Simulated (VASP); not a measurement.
Calculation: LDA (Ceperley-Alder, Perdew-Zunger), VASP's LDA PAW potentials (set 64) (plane waves; VASP).

Input for VASP

File KPOINTS:
```
k-points along high-symmetry lines
15
Line-mode
Reciprocal
  0.000000   0.000000   0.000000 ! GAMMA
  0.500000   0.000000   0.500000 ! X

  0.500000   0.000000   0.500000 ! X
  0.625000   0.250000   0.625000 ! U

  0.375000   0.375000   0.750000 ! K
  0.000000   0.000000   0.000000 ! GAMMA

  0.000000   0.000000   0.000000 ! GAMMA
  0.500000   0.500000   0.500000 ! L

  0.500000   0.500000   0.500000 ! L
  0.500000   0.250000   0.750000 ! W

  0.500000   0.250000   0.750000 ! W
  0.500000   0.000000   0.500000 ! X
```

**INCAR**
```
ALGO = Normal
EDIFF = 1E-7
ENCUT = 400
ICHARG = 11
ISMEAR = 0
LASPH = .True.
LCHARG = .False.
LMAXMIX = 4
LORBIT = 11
LREAL = .False.
LWAVE = .False.
NELM = 100
PREC = Accurate
SIGMA = 0.05
SYSTEM = Sn
```

File POSCAR:
```
Sn
1
    0.0000000000     3.2382600560     3.2382600560
    3.2382600560     0.0000000000     3.2382600560
    3.2382600560     3.2382600560     0.0000000000
Sn
2
Direct
  0.0000000000   0.0000000000   0.0000000000
  0.2500000000   0.2500000000   0.2500000000
```

POTCAR, in this order: Sn_d (LDA.64 set). Program: vasp_std. Read from the step before: CHGCAR.

What VASP printed:

### OUTCAR
```
 ion  position               nearest neighbor table
   1  0.000  0.000  0.000-   2 2.80   2 2.80   2 2.80   2 2.80
   2  0.250  0.250  0.250-   1 2.80   1 2.80   1 2.80   1 2.80
  LATTYP: Found a face centered cubic cell.
 ALAT       =     6.4765201120
 Subroutine PRICEL returns:
 Original cell was already a primitive cell.
 Subroutine GETGRP returns: Found 48 space group operations
The static configuration has the point symmetry T_d .
 The point group associated with its full space group is O_h .
The dynamic configuration has the point symmetry T_d .
 Subroutine INISYM returns: Found 48 space group operations
   k-points           NKPTS =     90   k-points in BZ     NKDIM =     90   number of bands    NBANDS=     18
   number of dos      NEDOS =    301   number of ions     NIONS =      2
   total plane-waves  NPLWV =  27000
   dimension x,y,z NGX =    30 NGY =   30 NGZ =   30
   dimension x,y,z NGXF=    60 NGYF=   60 NGZF=   60
   ions per type =               2
   PREC   = accura    normal or accurate (medium, high low for compatibility)
   ISTART =      0    job   : 0-new  1-cont  2-samecut
   ICHARG =     11    charge: 1-file 2-atom 10-const
   ISPIN  =      1    spin polarized calculation?
   LNONCOLLINEAR =      F non collinear calculations
   LSORBIT =      F    spin-orbit coupling
   INIWAV =      1    electr: 0-lowe 1-rand  2-diag
   ENCUT  =  400.0 eV  29.40 Ry    5.42 a.u.   7.47  7.47  7.47*2*pi/ulx,y,z
   NELM   =    100;   NELMIN=  2; NELMDL= -5     # of ELM steps
   EDIFF  = 0.1E-06   stopping-criterion for ELM
   LREAL  =      F    real-space projection
   NLSPLINE    = F    spline interpolate recip. space projectors
   LMAXMIX     =    4 max onsite mixed and CHGCAR
   VOSKOWN=      0    Vosko Wilk Nusair interpolation
   EDIFFG = 0.1E-05   stopping-criterion for IOM
   NSW    =      0    number of steps for IOM
   NBLOCK =      1;   KBLOCK =      1    inner block; outer block
   IBRION =     -1    ionic relax: 0-MD 1-quasi-New 2-CG
   NFREE  =      0    steps in history (QN), initial steepest desc. (CG)
   ISIF   =      2    stress and relaxation
   ISYM   =      2    0-nonsym 1-usesym 2-fastsym
   TEIN   =    0.0    initial temperature
   TEBEG  =    0.0;   TEEND  =   0.0 temperature during run
   SMASS  =  -3.00    Nose mass-parameter (am)
   PSTRESS=    0.0 pullay stress
   NELECT =      28.0000    total number of electrons
   EFERMI =   0.00;   METHOD = LEGACY
   ISMEAR =     0;   SIGMA  =   0.05  broadening in eV -4-tet -1-fermi 0-gaus
   IALGO  =     38    algorithm
   LDIAG  =      T    sub-space diagonalisation (order eigenvalues)
   IMIX   =      4    mixing-type and parameters
     AMIX     =   0.40;   BMIX     =  1.00
     AMIX_MAG =   1.60;   BMIX_MAG =  1.00
     AMIN     =   0.10
   GGA     = CA    functional components
   VOSKOWN =     0    Vosko Wilk Nusair interpolation
   LHFCALC =     F    Hartree Fock is set to
   LHFONE  =     F    Hartree Fock one center treatment
   AEXX    =    0.0000 exact exchange contribution
   IVDW    =     0    specifies the selected vdW correction
   LEPSILON=     F    determine dielectric tensor
   LRPA    =     F    only Hartree local field effects (RPA)
  energy-cutoff  :      400.00
  volume of cell :       67.91
      direct lattice vectors                 reciprocal lattice vectors
     0.000000000  3.238260056  3.238260056    -0.154403906  0.154403906  0.154403906
     3.238260056  0.000000000  3.238260056     0.154403906 -0.154403906  0.154403906
     3.238260056  3.238260056  0.000000000     0.154403906  0.154403906 -0.154403906
 k-point     1 :   0.0000 0.0000 0.0000  plane waves:    1243
 k-point     2 :   0.0357 0.0000 0.0357  plane waves:    1243
 k-point     3 :   0.0714 0.0000 0.0714  plane waves:    1243
 k-point     4 :   0.1071 0.0000 0.1071  plane waves:    1247
 k-point     5 :   0.1429 0.0000 0.1429  plane waves:    1251
 k-point     6 :   0.1786 0.0000 0.1786  plane waves:    1239
 k-point     7 :   0.2143 0.0000 0.2143  plane waves:    1251
 k-point     8 :   0.2500 0.0000 0.2500  plane waves:    1243
 k-point     9 :   0.2857 0.0000 0.2857  plane waves:    1246
...
```

**OSZICAR**
```
       N       E                     dE             d eps       ncg     rms          rms(c)
DAV:   1     0.193919664743E+03    0.19392E+03   -0.13282E+04  3244   0.193E+03
DAV:   2     0.110657372092E+02   -0.18285E+03   -0.18095E+03  3256   0.400E+02
DAV:   3    -0.686290744413E+01   -0.17929E+02   -0.17668E+02  3654   0.138E+02
DAV:   4    -0.745740907422E+01   -0.59450E+00   -0.58742E+00  3564   0.274E+01
DAV:   5    -0.748149535797E+01   -0.24086E-01   -0.24072E-01  4344   0.504E+00
DAV:   6    -0.748223928479E+01   -0.74393E-03   -0.74392E-03  3918   0.721E-01
DAV:   7    -0.748227426252E+01   -0.34978E-04   -0.34978E-04  4530   0.135E-01
DAV:   8    -0.748227523843E+01   -0.97591E-06   -0.97539E-06  3986   0.186E-02
DAV:   9    -0.748227525840E+01   -0.19963E-07   -0.19593E-07  2414   0.290E-03
   1 F= -.74822753E+01 E0= -.74802294E+01  d E =-.409170E-02
```

**OUTCAR**
```
 val. band max:        5.4812361840   @ k =   0.5000   0.4821   0.5179

 cond. band min:       5.4903737061   @ k =   0.0357   0.0357   0.0357



 k-point     1 :       0.0000    0.0000    0.0000
  band No.  band energies     occupation
      1     -16.1930      2.00000
      2     -16.1930      2.00000
      3     -16.1930      2.00000
      4     -16.1307      2.00000
      5     -16.1307      2.00000
      6     -15.8134      2.00000
      7     -15.8134      2.00000
      8     -15.8134      2.00000
      9     -15.8030      2.00000
     10     -15.8030      2.00000
     11      -5.2556      2.00000
     12       4.6786      2.00000
     13       5.5191      0.38966
     14       5.5191      0.38966
     15       5.5191      0.38966
     16       7.5798      0.00000
     17       7.5798      0.00000
     18       7.5798      0.00000

 k-point     2 :       0.0357    0.0000    0.0357
  band No.  band energies     occupation
      1     -16.1942      2.00000
      2     -16.1938      2.00000
      3     -16.1938      2.00000
      4     -16.1297      2.00000
      5     -16.1276      2.00000
      6     -15.8235      2.00000
      7     -15.8123      2.00000
      8     -15.8123      2.00000
      9     -15.8040      2.00000
     10     -15.7954      2.00000
     11      -5.2389      2.00000
     12       4.3996      2.00000
     13       5.4331      1.88436
     14       5.4331      1.88435
     15       5.7909      0.00000
     16       7.5199      0.00000
     17       7.6862      0.00000
     18       7.6862      0.00000

 k-point     3 :       0.0714    0.0000    0.0714
  band No.  band energies     occupation
      1     -16.1969      2.00000
      2     -16.1961      2.00000
      3     -16.1961      2.00000
      4     -16.1265      2.00000
      5     -16.1188      2.00000
      6     -15.8395      2.00000
      7     -15.8091      2.00000
      8     -15.8091      2.00000
      9     -15.8070      2.00000
     10     -15.7866      2.00000
...
```

The density is held fixed in this step, so its total energy and stress have no physical meaning. The printed band edges are only the levels just below and above the Fermi level on this path, not a gap: the threefold level at Γ is partly filled, and the bands are gapless. Unless said otherwise, spin-orbit coupling is left out, though it shifts the bands of the heavy elements here.

The compound is Sn in the diamond structure, grey tin, stable below 13 °C. It was relaxed first.
